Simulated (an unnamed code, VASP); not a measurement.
# Mo2CO2: VASP beside the unnamed code, part 2 of 2

One calculation is typed for both programs; each brings its own data sets. How far apart do they land? Of the first pair: The structure shown is the start of the unnamed-code relaxation below; VASP solves that cell, so the two are compared at the walk's first step.

VASP 6.6.1 and the unnamed code.

So far. Step 4 (Comparison): The forces differ by 24 meV/Å r.m.s., which is 2.2 % of the r.m.s. force of 1.123 eV/Å (both taken over all components). Where the cell holds vacuum, a pressure given here is an average over it and none of the material. Step 5 (unnamed code: relaxation, LDA): This is the run of step 2 again, met here at its other cell.

## Step 6: VASP: single point, LDA, relaxed cell, pair 2

Level of this step: LDA, no spin polarisation; plane waves and PAW (C, Mo_sv, O) (VASP).

The same cell, functional (in two slightly different forms), mesh and smearing now go to VASP, with its own data sets.

INCAR

```
SYSTEM = Mo2CO2
PREC = Accurate
ENCUT = 520
EDIFF = 1E-06
NELM = 120
ISMEAR = 0
SIGMA = 0.1
LREAL = .FALSE.
ALGO = Normal
GGA = PW92
NBANDS = 28
LASPH = .TRUE.
LORBIT = 11
LWAVE = .FALSE.
LCHARG = .FALSE.
ISIF = 2
LDIPOL = .TRUE.
IDIPOL = 3
DIPOL = 0.5 0.5 0.307
LVHAR = .TRUE.
GGA_COMPAT = .FALSE.
NELMDL = -8
KPAR = 2
```

POSCAR

```
Mo2CO2
1.0
    3.0473908022      0.0000000000      0.0000000000
   -1.5236954011      2.6391178499      0.0000000000
    0.0000000000      0.0000000000     32.6000000000
C Mo O
1 2 2
Direct
    0.0000000000      0.0000000000      0.3067484663
    0.3333333333      0.6666666667      0.3407158600
    0.6666666667      0.3333333333      0.2727810727
    0.6666666667      0.3333333333      0.3742467270
    0.3333333333      0.6666666667      0.2392502057
```

KPOINTS

```
Automatic mesh
0
Gamma
9 9 1
0 0 0
```

The projector-augmented-wave data sets are C, Mo_sv and O (LDA family, release 64).

The run is started by

```
$ mpirun -np 2 vasp_std
```

Numbers of over 12 decimals in the logs are rounded to 6 here.

Output:

```text
[banner, memory and clock lines left out]
running    2 mpi-ranks, on    1 nodes
[...]
[... a notice as in an earlier step ...]

 LDA part: xc-table for (Slater(with rela. corr.)+PW92), standard interpolation
 POSCAR, INCAR and KPOINTS ok, starting setup
[...]
entering main loop
       N       E                     dE             d eps       ncg     rms          rms(c)
DAV:   1     0.432193092256E+03    0.43219E+03   -0.24383E+04   872   0.129E+03
DAV:   2    -0.221380851243E+02   -0.45433E+03   -0.44727E+03   836   0.359E+02
DAV:   3    -0.593311724037E+02   -0.37193E+02   -0.36196E+02   772   0.999E+01
DAV:   4    -0.605774760606E+02   -0.12463E+01   -0.12340E+01   852   0.180E+01
[...]
DAV:  23    -0.506009746301E+02   -0.81615E-05   -0.23936E-07   420   0.178E-03    0.300E-04
DAV:  24    -0.506009775288E+02   -0.28987E-05   -0.10233E-07   400   0.118E-03    0.267E-04
DAV:  25    -0.506009780966E+02   -0.56775E-06   -0.22115E-08   360   0.508E-04
   1 F= -.50600978E+02 E0= -.50596642E+02  d E =-.867143E-02
```

Hardware: 2 MPI ranks of Intel Xeon Platinum 8259CL at 2.50GHz (Skylake/Cascade Lake), shared host.

From OUTCAR (step 6):

```text
  Total        0.3857189      0.3857189      0.2493642      0.0000000      0.0000000      0.0000000
  in kB        2.3570944      2.3570944      1.5238426      0.0000000      0.0000000      0.0000000
  external PRESSURE =       2.0793438 kB  Pullay stress =       0.0000000 kB

 POSITION                                       TOTAL-FORCE (eV/Angst)
 -----------------------------------------------------------------------------------
      0.00000      0.00000     10.00000         0.000000      0.000000      0.000000
     -0.00000      1.75941     11.10734        -0.000000      0.000000      0.047208
      1.52370      0.87971      8.89266         0.000000     -0.000000     -0.047208
      1.52370      0.87971     12.20044         0.000000     -0.000000      0.047839
     -0.00000      1.75941      7.79956         0.000000      0.000000     -0.047839
 -----------------------------------------------------------------------------------
    total drift:                                0.000000      0.000000      0.000086

  FREE ENERGIE OF THE ION-ELECTRON SYSTEM (eV)
  ---------------------------------------------------
  free  energy   TOTEN  =       -50.6009780966 eV

  energy  without entropy=      -50.5923066647  energy(sigma->0) =      -50.59664238

[... 1 part as in an earlier step ...]

[... 2 further parts left out ...]
[key lines of the parts left out:]
E-fermi :  -3.1716
```

The run ends at a pressure of 0.21 GPa, with forces up to 0.048 eV/Å.

## Step 7: Side by side

Forces (eV/Å; atoms numbered as in POSCAR):

| atom | unnamed code x, y, z | VASP x, y, z |
| --- | --- | --- |
| C1 | 0.000, 0.000, 0.000 | 0.000, 0.000, 0.000 |
| Mo2 | 0.000, 0.000, 0.000 | 0.000, 0.000, 0.047 |
| Mo3 | 0.000, 0.000, 0.000 | 0.000, 0.000, -0.047 |
| O4 | 0.000, 0.000, 0.000 | 0.000, 0.000, 0.048 |
| O5 | 0.000, 0.000, 0.000 | 0.000, 0.000, -0.048 |

The forces differ by 25 meV/Å r.m.s., where the r.m.s. force is 0.000 eV/Å in the unnamed code and 0.025 eV/Å in VASP: the atoms lie near their places of rest in the unnamed code, so a percentage would say little (all taken over all components). Where the cell holds vacuum, a pressure given here is an average over it and none of the material.

## Step 8: unnamed code: relaxation, LDA

The two programs are compared at the cell with which this relaxation starts, whose forces are those of its first step.

The structure compared here is the start of the unnamed-code relaxation; VASP solves that cell, so the two are compared at the walk's first step.

input.yaml

```yaml
crystal:
  lattice:
    - [3.0473908022, 0.0, 0.0]
    - [-1.5236954011, 2.6391178499, 0.0]
    - [0.0, 0.0, 32.6]
  atoms:
    - { symbol: C, position: [0.0, 0.0, 0.3067484663] }
    - { symbol: Mo, position: [0.3333333333, 0.6666666667, 0.3407158599] }
    - { symbol: Mo, position: [0.6666666667, 0.3333333333, 0.2727810726] }
    - { symbol: O, position: [0.6666666667, 0.3333333333, 0.3742467269] }
    - { symbol: O, position: [0.3333333333, 0.6666666667, 0.2392502056] }
  periodic: [true, true, false]
kpoints:
  mp_grid: { grid: [15, 15, 1] }
hamiltonian:
  xc: lda
scf:
  occupations: { method: gaussian, width: 0.1 }
output:
  forces: true
  stress: true
  eigenvalues: true
  write_density: true
  write_potential: true
  elf: true
  volumetric_format: npy
relax:
  adjacent_minimum: "off"
  f_tol: 0.005
  max_steps: 80
  cell: { stress_2d_tol: 0.02 }
```

The run is started by

```
$ dft run input.yaml --threads 8 --pin off --max-ram 14336MiB --backend cpu --events-out ev --progress --plain --runs-dir out
```

Output:

```text
[...]
Crystal: 5 atoms, lattice volume = 262.183 Å³
Basis set: ecut = 420 eV, 5089 PW (Γ)
Bands: 27, of which v1, the nominal top of the filled ones, is band 22 counted from 1 (21 counted from 0)
Symmetry: 12 space group operations
[...]
k-points: 27 of 225
[...]
cell:  # Å, volume = 262.3277 Å³
    - [3.048231, 0.0, 0]
    - [-1.524116, 2.639846, 0]
    - [0, 0, 32.6]
  atoms:
    - { symbol: C, position: [0, 0, 0.30674846626] }
    - { symbol: Mo, position: [0.333333, 0.666667, 0.340746] }
    - { symbol: Mo, position: [0.666667, 0.333333, 0.272750] }
    - { symbol: O, position: [0.666667, 0.333333, 0.374179] }
    - { symbol: O, position: [0.333333, 0.666667, 0.239318] }
[key lines of the parts left out:]
SCF converged after 6 iterations
Free energy (F): -11038.920430 eV
Fermi energy:    -6.485479 eV
P = ½ c Tr σ = 0.0057 N/m
```

The job ended after 11 s (8 threads of Arm Neoverse V2, shared host).

## Step 9: VASP: single point, LDA, start cell, pair 3

The same cell, functional (in two slightly different forms), mesh and smearing now go to VASP, with its own data sets.

INCAR is that of step 6.

POSCAR

```
Mo2CO2
1.0
    3.0473910000      0.0000000000      0.0000000000
   -1.5236950000      2.6391180000      0.0000000000
    0.0000000000      0.0000000000     32.6000000000
C Mo O
1 2 2
Direct
    0.0000000000      0.0000000000      0.3067484663
    0.3333333333      0.6666666667      0.3407158590
    0.6666666667      0.3333333333      0.2727810736
    0.6666666667      0.3333333333      0.3742467178
    0.3333333333      0.6666666667      0.2392502147
```

KPOINTS

```
Automatic mesh
0
Gamma
15 15 1
0 0 0
```

The run is started by

```
$ mpirun -np 2 vasp_std
```

Output:

```text
[... set-up lines as in an earlier step ...]
 entering main loop
       N       E                     dE             d eps       ncg     rms          rms(c)
DAV:   1     0.426151684809E+03    0.42615E+03   -0.24306E+04  1952   0.129E+03
DAV:   2    -0.238910551440E+02   -0.45004E+03   -0.44279E+03  1956   0.359E+02
DAV:   3    -0.594136083315E+02   -0.35523E+02   -0.34642E+02  1728   0.972E+01
DAV:   4    -0.605552929259E+02   -0.11417E+01   -0.11306E+01  1892   0.173E+01
[...]
DAV:  23    -0.505953698074E+02   -0.81294E-05   -0.29061E-07  1020   0.183E-03    0.387E-04
DAV:  24    -0.505953721065E+02   -0.22992E-05   -0.67321E-08   904   0.118E-03    0.216E-04
DAV:  25    -0.505953728493E+02   -0.74275E-06   -0.23038E-08   828   0.501E-04
   1 F= -.50595373E+02 E0= -.50589777E+02  d E =-.111910E-01
```

Parts of OUTCAR (step 9):

```text
  Total        0.4087528      0.4087528      0.2176181      0.0000001      0.0000000     -0.0000000
  in kB        2.4978523      2.4978522      1.3298447      0.0000005      0.0000000     -0.0000000
  external PRESSURE =       2.1085164 kB  Pullay stress =       0.0000000 kB

 POSITION                                       TOTAL-FORCE (eV/Angst)
 -----------------------------------------------------------------------------------
      0.00000      0.00000     10.00000         0.000000      0.000000     -0.000000
      0.00000      1.75941     11.10734         0.000000     -0.000000      0.112847
      1.52370      0.87971      8.89266         0.000000      0.000000     -0.112847
      1.52370      0.87971     12.20044         0.000000     -0.000000      0.007516
      0.00000      1.75941      7.79956        -0.000000      0.000000     -0.007516
 -----------------------------------------------------------------------------------
    total drift:                                0.000000      0.000000      0.000108

  FREE ENERGIE OF THE ION-ELECTRON SYSTEM (eV)
  ---------------------------------------------------
  free  energy   TOTEN  =       -50.5953728493 eV

  energy  without entropy=      -50.5841818006  energy(sigma->0) =      -50.58977732

[... 3 further parts left out ...]
[key lines of the parts left out:]
E-fermi :  -3.2720
```

The run ends at a pressure of 0.21 GPa, with forces up to 0.11 eV/Å.

## Step 10: Differences

What differs besides the data sets and the points named for the pairs above, as far as they apply: the cutoff is 420 eV in the unnamed code and 520 eV in VASP. Total energies have different zeros and are not compared.

Forces (eV/Å; atoms numbered as in POSCAR):

| atom | unnamed code x, y, z | VASP x, y, z |
| --- | --- | --- |
| C1 | 0.000, 0.000, 0.000 | 0.000, 0.000, 0.000 |
| Mo2 | 0.000, 0.000, 0.064 | 0.000, 0.000, 0.113 |
| Mo3 | 0.000, 0.000, -0.064 | 0.000, 0.000, -0.113 |
| O4 | 0.000, 0.000, -0.039 | 0.000, 0.000, 0.008 |
| O5 | 0.000, 0.000, 0.039 | 0.000, 0.000, -0.008 |

The forces differ by 25 meV/Å r.m.s., which is 59.8 % of the r.m.s. force of 0.041 eV/Å (both taken over all components). Where the cell holds vacuum, a pressure given here is an average over it and none of the material.

## Step 11: What came out

```
r.m.s. force difference (single point, LDA, start cell, pair 1)   : 2.2 % of the r.m.s. force
r.m.s. force difference (single point, LDA, relaxed cell, pair 2) : 25 meV/Å
r.m.s. force difference (single point, LDA, start cell, pair 3)   : 25 meV/Å
```

What this shows: The r.m.s. force difference is 25 meV/Å (single point, LDA, start cell, pair 3), beyond the 12 meV/Å picked in this series as the mark of a large difference. What causes the difference of the single point, LDA, relaxed cell, pair 2 pair stays open here. What causes the difference of the single point, LDA, start cell, pair 3 pair stays open here. 3 further pairs of this series are not shown here. Such differences can come from data sets, numerical settings and the points named under the comparisons, not from the functional's error against experiment.

[Lines on the potential files, build, host, timing and source positions are cut from VASP's logs without a mark.]

[Logs are printed without paths, hosts, clocks, repeated set-up lines and the standing remarks that a program may print on its own settings, such as how far it seeks lower states.]

[Hosts, paths, dates, database ids (printed as entryN), source tags and the programs' standing remarks are cut or masked in the printed files.]

[VASP runs that did not converge can be left out without a line of their own.]
